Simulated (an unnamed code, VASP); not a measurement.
# Si7Ge3 (amorphous Si0.7Ge0.3): VASP beside the unnamed code, part 2 of 2

Wanted: the spread between two codes on one cell, functional and k mesh. Of the first pair: The cell is taken from a series of runs on this material, whose earlier steps may have relaxed, scaled, displaced or heated it; both programs get it as it stands.

VASP 6.6.1 and the unnamed code.

So far. Step 4 (Comparison): The forces differ by 2.4 meV/Å r.m.s., which is 1.0 % of the r.m.s. force of 0.241 eV/Å (both taken over all components).

**6. VASP: single point, PBE, start cell, pair 2**

Level of this step: PBE; plane waves and PAW (Si, Ge_d) (VASP).

The same cell, functional, mesh and smearing now go to VASP, with its own data sets.

INCAR reads:

```
SYSTEM = Si7Ge3
PREC = Accurate
ENCUT = 410
EDIFF = 1E-06
NELM = 120
ISMEAR = 0
SIGMA = 0.05
LREAL = Auto
ALGO = Normal
GGA = PE
NBANDS = 512
LORBIT = 11
LWAVE = .FALSE.
LCHARG = .FALSE.
ISIF = 2
LASPH = .TRUE.
GGA_COMPAT = .FALSE.
EFERMI = MIDGAP
NCORE = 4
```

POSCAR reads:

```
Si7Ge3
1.0
   13.2908300000      0.1326500000     -0.0105600000
    0.1326500000     13.4818900000      0.2164500000
   -0.0105600000      0.2164500000     13.5940800000
Si Ge
84 36
Direct
    0.0581196278      0.0034265368      0.4841498703
    0.5015226464      0.3123076933      0.3958191418
    0.1812782062      0.3234509166      0.6575364679
    0.5950413044      0.0552321765      0.4469098778
    0.0076896315      0.9552969399      0.7880420874
    0.2654691679      0.6647308889      0.8979292717
    0.3586779032      0.0116802941      0.5943586796
    0.7659892692      0.1042498804      0.4319986318
    0.7171200214      0.9522020567      0.7414675103
    0.2806723675      0.4890180829      0.9031222367
    0.3459837588      0.9651868349      0.8753177043
    0.8574128896      0.3030570407      0.7224878464
    0.0382580332      0.1211599066      0.7815224674
    0.8833105342      0.4389430675      0.0052977864
    0.9342537270      0.7485702139      0.9569413816
    0.0940097268      0.6562415756      0.3615286399
    0.0358494117      0.6714616162      0.0793389993
    0.3400177026      0.5459193016      0.5903103670
    0.3675698752      0.3797022065      0.8026725601
    0.2633392589      0.0086626183      0.7335623918
    0.0057306374      0.0116113810      0.3224600144
    0.2526399064      0.9810535822      0.0218564868
    0.2524532221      0.7206780417      0.3798105605
    0.7649773121      0.2618585533      0.3616426324
    0.2537964767      0.8529602524      0.2661935816
    0.5704882843      0.7049714658      0.2345898569
    0.0330597489      0.5084211143      0.0315873793
    0.5270421761      0.8024416058      0.4802882637
    0.4502231342      0.7854488999      0.0311491430
    0.9795973275      0.1890797920      0.9226308972
[... 84 atom lines left out ...]
    0.6389417315      0.7980985461      0.7797069603
    0.6527620613      0.4041737335      0.3658364349
    0.3670900562      0.1285778269      0.2639565017
    0.9272086854      0.5152529870      0.5133826500
    0.4762186785      0.5967607743      0.6914598119
    0.2063512101      0.1770104228      0.7631899447
```

KPOINTS reads:

```
Automatic mesh
0
Gamma
1 1 1
0 0 0
```

PAW data sets: Si and Ge_d (PBE family, release 64).

Command:

```console
$ mpirun -np 16 vasp_gam
```

Numbers of over 12 decimals in the logs are rounded to 6 here.

Output:

```text
[... set-up lines as in an earlier step ...]
 entering main loop
       N       E                     dE             d eps       ncg     rms          rms(c)
DAV:   1     0.158104528946E+05    0.15810E+05   -0.25968E+05  1168   0.304E+03
DAV:   2     0.296957474168E+04   -0.12841E+05   -0.12421E+05  1024   0.812E+02
DAV:   3    -0.113454268228E+03   -0.30830E+04   -0.28874E+04  1168   0.249E+02
DAV:   4    -0.577379614854E+03   -0.46393E+03   -0.44061E+03  1272   0.988E+01
[...]
DAV:  17    -0.591682303217E+03   -0.40246E-05   -0.15892E-05  1128   0.216E-02    0.263E-03
DAV:  18    -0.591682305431E+03   -0.22144E-05   -0.90495E-06   952   0.740E-03    0.168E-03
DAV:  19    -0.591682305879E+03   -0.44735E-06   -0.14773E-06   752   0.555E-03
   1 F= -.59168231E+03 E0= -.59168183E+03  d E =-.957004E-03
```

Parts of OUTCAR (step 6):

```text
  FREE ENERGIE OF THE ION-ELECTRON SYSTEM (eV)
  ---------------------------------------------------
  free  energy   TOTEN  =      -591.6823058785 eV

  energy  without entropy=     -591.6813488744  energy(sigma->0) =     -591.68182738
```

The run ends at a pressure of 5.10 GPa, with forces up to 0.41 eV/Å.

**7. Comparison**

Forces on 10 of the 120 atoms, those with the largest forces and the largest differences (eV/Å; atoms numbered as in POSCAR):

```csv
atom,"unnamed code x, y, z","VASP x, y, z"
Si10,"0.338, 0.157, -0.062","0.334, 0.155, -0.062"
Si24,"-0.123, 0.084, 0.369","-0.121, 0.084, 0.363"
Si30,"-0.139, -0.268, -0.002","-0.136, -0.258, -0.001"
Si50,"-0.024, -0.307, 0.154","-0.025, -0.305, 0.155"
Si56,"0.087, -0.303, -0.121","0.087, -0.298, -0.121"
Si60,"-0.301, -0.067, 0.275","-0.297, -0.067, 0.269"
Si82,"0.284, -0.103, 0.167","0.278, -0.100, 0.163"
Ge90,"0.352, 0.094, -0.063","0.347, 0.096, -0.069"
Ge100,"0.257, 0.134, -0.052","0.253, 0.130, -0.044"
Ge117,"-0.187, 0.076, 0.005","-0.184, 0.064, 0.002"
```

The forces differ by 3.0 meV/Å r.m.s., which is 2.6 % of the r.m.s. force of 0.115 eV/Å (both taken over all components).

**8. The unnamed code: relaxation, PBE**

This run makes the geometry at which the two programs are then compared.

The structure compared here is the end of the unnamed-code relaxation.

This is the run of step 5 again, met here at its other cell.

**9. VASP: single point, PBE, relaxed atoms in a fixed cell, pair 3**

The same cell, functional, mesh and smearing now go to VASP, with its own data sets.

Changes to INCAR since step 6:

```diff
@@ -2,3 +2,3 @@
 PREC = Accurate
-ENCUT = 410
+ENCUT = 500
 EDIFF = 1E-06
```

POSCAR reads:

```
Si7Ge3
1.0
   13.2908300000      0.1326500000     -0.0105600000
    0.1326500000     13.4818900000      0.2164500000
   -0.0105600000      0.2164500000     13.5940800000
Si Ge
84 36
Direct
    0.0563800000      0.0031500000      0.4864200000
    0.5014800000      0.3141100000      0.3912100000
    0.1799700000      0.3231100000      0.6565900000
    0.5934100000      0.0563400000      0.4463400000
    0.0116400000      0.9499600000      0.7911300000
    0.2690100000      0.6632000000      0.9002000000
    0.3590000000      0.0134500000      0.5932900000
    0.7637800000      0.1046900000      0.4357700000
    0.7126100000      0.9465800000      0.7244700000
    0.2846100000      0.4878800000      0.9014700000
    0.3476600000      0.9657700000      0.8745300000
    0.8571400000      0.3004300000      0.7220300000
    0.0390300000      0.1179000000      0.7829400000
    0.8826900000      0.4420000000      0.0048700000
    0.9314700000      0.7503100000      0.9588300000
    0.0930300000      0.6575200000      0.3617900000
    0.0337900000      0.6744100000      0.0815800000
    0.3407400000      0.5444100000      0.5899200000
    0.3674500000      0.3770700000      0.7977100000
    0.2632200000      0.0092700000      0.7325300000
    0.0064700000      0.0114100000      0.3231700000
    0.2526300000      0.9828000000      0.0201700000
    0.2545100000      0.7186700000      0.3778800000
    0.7638100000      0.2626200000      0.3648600000
    0.2570400000      0.8527400000      0.2657200000
    0.5686300000      0.7076800000      0.2334200000
    0.0338700000      0.5117900000      0.0311800000
    0.5280500000      0.8007000000      0.4833500000
    0.4565700000      0.7859400000      0.0296300000
    0.9753600000      0.1859000000      0.9240500000
[... 84 atom lines left out ...]
    0.6372000000      0.7966500000      0.7818600000
    0.6532800000      0.4060900000      0.3657400000
    0.3663800000      0.1285500000      0.2647100000
    0.9214500000      0.5142900000      0.5119800000
    0.4761400000      0.5969400000      0.6917800000
    0.2064800000      0.1777000000      0.7633400000
```

KPOINTS is that of step 6.

Command:

```console
$ mpirun -np 16 vasp_gam
```

Output:

```text
[... set-up lines as in an earlier step ...]
 entering main loop
       N       E                     dE             d eps       ncg     rms          rms(c)
DAV:   1     0.171537394187E+05    0.17154E+05   -0.29205E+05  1224   0.337E+03
DAV:   2     0.339750550260E+04   -0.13756E+05   -0.13255E+05  1024   0.929E+02
DAV:   3    -0.923390531304E+01   -0.34067E+04   -0.31982E+04  1152   0.273E+02
DAV:   4    -0.568007522148E+03   -0.55877E+03   -0.53073E+03  1288   0.109E+02
[...]
DAV:  17    -0.592049494642E+03   -0.29712E-05   -0.68851E-06  1064   0.150E-02    0.272E-03
DAV:  18    -0.592049495953E+03   -0.13112E-05   -0.33346E-06   904   0.634E-03    0.152E-03
DAV:  19    -0.592049496180E+03   -0.22716E-06   -0.99248E-07   728   0.476E-03
   1 F= -.59204950E+03 E0= -.59204925E+03  d E =-.497009E-03
```

OUTCAR, selected parts (step 9):

```text
  FREE ENERGIE OF THE ION-ELECTRON SYSTEM (eV)
  ---------------------------------------------------
  free  energy   TOTEN  =      -592.0494961803 eV

  energy  without entropy=     -592.0489991714  energy(sigma->0) =     -592.04924768
```

The run ends at a pressure of 4.31 GPa, with forces up to 0.027 eV/Å.

**10. Differences**

What differs besides the data sets and the points named for the pairs above, as far as they apply: the cutoff is 420 eV in the unnamed code and 500 eV in VASP (PREC = Accurate, projectors in real space). Total energies have different zeros and are not compared.

Compared:

```csv
quantity,unnamed code,VASP,difference
pressure (GPa),4.41,4.31,+0.10
gap on the k mesh (eV),0.218,0.217,0.000
```

The largest component of a force difference here is 12 meV/Å. A gap on the mesh is an upper bound, since the band edges may lie between its points.

**11. Summary of results**

```
r.m.s. force difference (single point, PBE, pair 1)                                        : 1.0 % of the r.m.s. force
r.m.s. force difference (single point, PBE, start cell, pair 2)                            : 3.0 meV/Å
difference in gap on the k mesh (single point, PBE, relaxed atoms in a fixed cell, pair 3) : 1.1e-4 eV
```

What this shows: The r.m.s. force difference is 1.0 % of the r.m.s. force (single point, PBE, pair 1), within the 3 % picked in this series as the mark of a large difference. How closely two codes agree says nothing of how well the functional describes the real material.

[Lines on the potential files, build, host, timing and source positions are cut from VASP's logs without a mark.]

[Logs are printed without paths, hosts, clocks, repeated set-up lines and the standing remarks that a program may print on its own settings, such as how far it seeks lower states.]

[Hosts, paths, dates, database ids (printed as entryN), source tags and the programs' standing remarks are cut or masked in the printed files.]

[VASP runs that did not converge can be left out without a line of their own.]
